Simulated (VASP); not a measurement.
OSZICAR of a VASP run on Li (bcc):

File OSZICAR:
```
       N       E                     dE             d eps       ncg     rms          rms(c)
DAV:   1     0.787359230679E+00    0.78736E+00   -0.72106E+02  3455   0.423E+02
DAV:   2    -0.170288456885E+01   -0.24902E+01   -0.23823E+01  4890   0.610E+01
DAV:   3    -0.183072094628E+01   -0.12784E+00   -0.12686E+00  4335   0.954E+00
DAV:   4    -0.183468587129E+01   -0.39649E-02   -0.39631E-02  4600   0.147E+00
DAV:   5    -0.183472113846E+01   -0.35267E-04   -0.35267E-04  4390   0.134E-01    0.300E-01
DAV:   6    -0.184480972264E+01   -0.10089E-01   -0.22450E-04  4100   0.156E-01    0.130E-01
DAV:   7    -0.184414924298E+01    0.66048E-03   -0.12570E-03  5345   0.220E-01    0.443E-02
DAV:   8    -0.184417730293E+01   -0.28060E-04   -0.56155E-05  4920   0.624E-02    0.691E-02
DAV:   9    -0.184412194279E+01    0.55360E-04   -0.53819E-05  6080   0.588E-02    0.271E-03
DAV:  10    -0.184412309964E+01   -0.11568E-05   -0.13767E-06  2800   0.154E-02    0.376E-04
DAV:  11    -0.184412350072E+01   -0.40108E-06   -0.14982E-07  1800   0.393E-03
   1 F= -.18441235E+01 E0= -.18435077E+01  d E =-.123153E-02
```

Q: Which electronic solver shows in the log?

A: It is blocked Davidson (ALGO = Normal, or the opening steps of other solvers). The INCAR had ALGO = Normal.

Q: Can the final energy be trusted as converged?

A: Self-consistency was reached. It stopped with EDIFF = 1E-6, NELM = 100 (PBE GGA, plane waves, VASP's PBE PAW potentials (set 64)). The cell is charged, with a uniform compensating background.

The compound is Li in the bcc structure. The cell was not relaxed at this level, and its lattice is slightly strained from cubic to orthorhombic (one atom per primitive cell). The run is one of a series of settings (ISMEAR = 0, NELECT = 3.1, SIGMA = 0.05 against the base run), some of them coarse on purpose.
